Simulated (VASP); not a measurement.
Method: PBEsol GGA, VASP's PBE PAW potentials (set 64) (plane waves; VASP).

The input files of a VASP run:

**INCAR**
```
SYSTEM=WO3
PREC=Accurate; ENCUT=520; LREAL=.False.
LASPH=.True.; NBANDS=60
EDIFF=1E-7; NELM=100; ALGO=Normal
LMAXMIX=6
ISMEAR=0; SIGMA=0.01
GGA=PS
LWAVE=.False.; LCHARG=.False.; NEDOS=1001
LOPTICS=.True.; CSHIFT=0.1
```

POSCAR:
```
WO3
1
    3.8082372614    -0.0000000000    -0.0000000000
   -0.0000000000     3.8082372614    -0.0000000000
    0.0000000000     0.0000000000     3.8082372614
W O
1 3
Direct
  0.0000000000   0.0000000000   0.0000000000
  0.0000000000   0.0000000000   0.5000000000
  0.5000000000   0.0000000000   0.0000000000
  0.0000000000   0.5000000000   0.0000000000
```

### KPOINTS
```
Automatic mesh
0
Gamma
13 13 13
0 0 0
```

POTCAR, in this order: W_sv O (PBE.64 set). Program: vasp_std.

What VASP printed:

OUTCAR:
```
 ion  position               nearest neighbor table
   1  0.000  0.000  0.000-   2 1.90   3 1.90   4 1.90   2 1.90   4 1.90   3 1.90
   2  0.000  0.000  0.500-   1 1.90   1 1.90
   3  0.500  0.000  0.000-   1 1.90   1 1.90
   4  0.000  0.500  0.000-   1 1.90   1 1.90
  LATTYP: Found a simple cubic cell.
 ALAT       =     3.8082372614
 Subroutine PRICEL returns:
 Original cell was already a primitive cell.
 Subroutine GETGRP returns: Found 48 space group operations
The static configuration has the point symmetry O_h .
The dynamic configuration has the point symmetry O_h .
 Subroutine INISYM returns: Found 48 space group operations
 Subroutine IBZKPT returns following result:
 Found     84 irreducible k-points:

 Following reciprocal coordinates:
            Coordinates               Weight
  0.000000  0.000000  0.000000      1.000000
  0.076923  0.000000  0.000000      6.000000
  0.153846  0.000000  0.000000      6.000000
  0.230769  0.000000  0.000000      6.000000
  0.307692  0.000000  0.000000      6.000000
  0.384615  0.000000  0.000000      6.000000
  0.461538  0.000000  0.000000      6.000000
  0.076923  0.076923  0.000000     12.000000
  0.153846  0.076923  0.000000     24.000000
  0.230769  0.076923  0.000000     24.000000
  0.307692  0.076923  0.000000     24.000000
  0.384615  0.076923  0.000000     24.000000
  0.461538  0.076923  0.000000     24.000000
  0.153846  0.153846  0.000000     12.000000
  0.230769  0.153846  0.000000     24.000000
  0.307692  0.153846  0.000000     24.000000
  0.384615  0.153846  0.000000     24.000000
  0.461538  0.153846  0.000000     24.000000
  0.230769  0.230769  0.000000     12.000000
  0.307692  0.230769  0.000000     24.000000
  0.384615  0.230769  0.000000     24.000000
  0.461538  0.230769  0.000000     24.000000
  0.307692  0.307692  0.000000     12.000000
  0.384615  0.307692  0.000000     24.000000
  0.461538  0.307692  0.000000     24.000000
  0.384615  0.384615  0.000000     12.000000
  0.461538  0.384615  0.000000     24.000000
  0.461538  0.461538  0.000000     12.000000
  0.076923  0.076923  0.076923      8.000000
  0.153846  0.076923  0.076923     24.000000
  0.230769  0.076923  0.076923     24.000000
  0.307692  0.076923  0.076923     24.000000
  0.384615  0.076923  0.076923     24.000000
  0.461538  0.076923  0.076923     24.000000
  0.153846  0.153846  0.076923     24.000000
  0.230769  0.153846  0.076923     48.000000
  0.307692  0.153846  0.076923     48.000000
  0.384615  0.153846  0.076923     48.000000
  0.461538  0.153846  0.076923     48.000000
  0.230769  0.230769  0.076923     24.000000
   k-points           NKPTS =     84   k-points in BZ     NKDIM =     84   number of bands    NBANDS=     60
   number of dos      NEDOS =   1001   number of ions     NIONS =      4
   total plane-waves  NPLWV =  21952
   dimension x,y,z NGX =    28 NGY =   28 NGZ =   28
   dimension x,y,z NGXF=    56 NGYF=   56 NGZF=   56
   ions per type =               1   3
   PREC   = accura    normal or accurate (medium, high low for compatibility)
   ISTART =      0    job   : 0-new  1-cont  2-samecut
   ICHARG =      2    charge: 1-file 2-atom 10-const
   ISPIN  =      1    spin polarized calculation?
   LNONCOLLINEAR =      F non collinear calculations
   LSORBIT =      F    spin-orbit coupling
   INIWAV =      1    electr: 0-lowe 1-rand  2-diag
   ENCUT  =  520.0 eV  38.22 Ry    6.18 a.u.   7.08  7.08  7.08*2*pi/ulx,y,z
   NELM   =    100;   NELMIN=  2; NELMDL= -5     # of ELM steps
   EDIFF  = 0.1E-06   stopping-criterion for ELM
   LREAL  =      F    real-space projection
...
```

OSZICAR:
```
       N       E                     dE             d eps       ncg     rms          rms(c)
DAV:   1     0.260255170257E+03    0.26026E+03   -0.12434E+04 10080   0.547E+02
DAV:   2    -0.299257094913E+02   -0.29018E+03   -0.27187E+03 11020   0.200E+02
DAV:   3    -0.465417958041E+02   -0.16616E+02   -0.16359E+02 12224   0.468E+01
DAV:   4    -0.466517788475E+02   -0.10998E+00   -0.10995E+00 11384   0.365E+00
DAV:   5    -0.466522716886E+02   -0.49284E-03   -0.49281E-03 11860   0.241E-01    0.505E+01
DAV:   6    -0.384940799187E+02    0.81582E+01   -0.32134E+00 11116   0.192E+01    0.113E+01
DAV:   7    -0.381414064178E+02    0.35267E+00   -0.92213E-01 10968   0.572E+00    0.129E+01
DAV:   8    -0.380745616195E+02    0.66845E-01   -0.15644E-01 11384   0.360E+00    0.533E+00
DAV:   9    -0.379873822241E+02    0.87179E-01   -0.16732E-02 11128   0.139E+00    0.122E+00
DAV:  10    -0.379830334445E+02    0.43488E-02   -0.34820E-03 11460   0.458E-01    0.551E-01
DAV:  11    -0.379832148488E+02   -0.18140E-03   -0.57544E-04 11052   0.107E-01    0.665E-02
DAV:  12    -0.379833081704E+02   -0.93322E-04   -0.38727E-05 11276   0.415E-02    0.880E-02
DAV:  13    -0.379833159741E+02   -0.78037E-05   -0.82803E-06 11480   0.208E-02    0.136E-02
DAV:  14    -0.379833173466E+02   -0.13725E-05   -0.98338E-07 11200   0.405E-03    0.259E-03
DAV:  15    -0.379833173388E+02    0.78176E-08   -0.36298E-08 10752   0.687E-04
   1 F= -.37983317E+02 E0= -.37983317E+02  d E =-.886210E-20
 imaginary and real dielectric function
```

### OUTCAR
```
------------------------ aborting loop because EDIFF is reached ----------------------------------------
  FORCE on cell =-STRESS in cart. coord.  units (eV):
  Direction    XX          YY          ZZ          XY          YZ          ZX
  --------------------------------------------------------------------------------------
  Total        0.0022682      0.0022682      0.0022682      0.0000000      0.0000000      0.0000000
  in kB        0.0657978      0.0657978      0.0657978      0.0000000      0.0000000      0.0000000
  external PRESSURE =       0.0657978 kB  Pullay stress =       0.0000000 kB
  volume of cell :       55.23
      direct lattice vectors                 reciprocal lattice vectors
     3.808237261  0.000000000  0.000000000     0.262588681  0.000000000  0.000000000
     0.000000000  3.808237261  0.000000000     0.000000000  0.262588681  0.000000000
     0.000000000  0.000000000  3.808237261     0.000000000  0.000000000  0.262588681
  FREE ENERGIE OF THE ION-ELECTRON SYSTEM (eV)
  ---------------------------------------------------
  free  energy   TOTEN  =       -37.9833173388 eV

  energy  without entropy=      -37.9833173388  energy(sigma->0) =      -37.98331734

 plasma frequency squared (from intraband transitions) (eV^2)
  --------------------------------------------------------------------------------------
       0.000       0.000       0.000
       0.000       0.000      -0.000
       0.000       0.000       0.000

 plasma frequency squared (from interband transitions, int dw w eps(2)(w)) (eV^2)
  --------------------------------------------------------------------------------------
     627.996       0.000       0.000       0.000       0.000       0.000
       0.000      -0.000     627.996       0.000       0.000       0.000
       0.000      -0.000       0.000      -0.000     627.996       0.000
```
(Selected blocks of OUTCAR.)

OUTCAR:
```
 val. band max:        1.4897741840   @ k =   0.4615   0.4615   0.4615

 cond. band min:       2.0570898624   @ k =   0.0000   0.0000   0.0000


 Fermi energy:         1.5492556690

 k-point     1 :       0.0000    0.0000    0.0000
  band No.  band energies     occupation
      1     -73.2999      2.00000
      2     -37.4875      2.00000
      3     -37.4875      2.00000
      4     -37.4875      2.00000
      5     -16.8723      2.00000
      6     -16.0665      2.00000
      7     -16.0665      2.00000
      8      -1.6346      2.00000
      9      -1.6346      2.00000
     10      -1.6346      2.00000
     11       0.3101      2.00000
     12       0.3101      2.00000
     13       0.3101      2.00000
     14       0.4409      2.00000
     15       0.4409      2.00000
     16       0.4409      2.00000
     17       2.0571      0.00000
     18       2.0571      0.00000
     19       2.0571      0.00000
     20       7.0953      0.00000
     21       7.0953      0.00000
     22       8.2440      0.00000
     23      15.7189      0.00000
     24      15.7537      0.00000
     25      15.7537      0.00000
     26      18.2302      0.00000
     27      18.2302      0.00000
     28      18.2302      0.00000
     29      23.2488      0.00000
     30      23.2488      0.00000
     31      23.2488      0.00000
     32      25.4570      0.00000
     33      26.9233      0.00000
     34      27.2285      0.00000
     35      27.2285      0.00000
     36      27.2285      0.00000
     37      27.8788      0.00000
     38      27.8788      0.00000
     39      27.8788      0.00000
     40      31.3095      0.00000
     41      31.3095      0.00000
     42      31.3095      0.00000
     43      38.8342      0.00000
     44      38.8342      0.00000
     45      38.9091      0.00000
     46      38.9091      0.00000
     47      38.9091      0.00000
     48      41.0336      0.00000
     49      41.0336      0.00000
     50      41.0336      0.00000
     51      41.0432      0.00000
...
```

The dielectric response may not be converged in the k-mesh; for small gaps it tends to come out too large. Unless said otherwise, spin-orbit coupling is left out, though it shifts the bands of the heavy elements here.

The structure comes from a computed database's WO3 entry (Pm-3m); how it stands against other phases isn't given here. It was relaxed first.
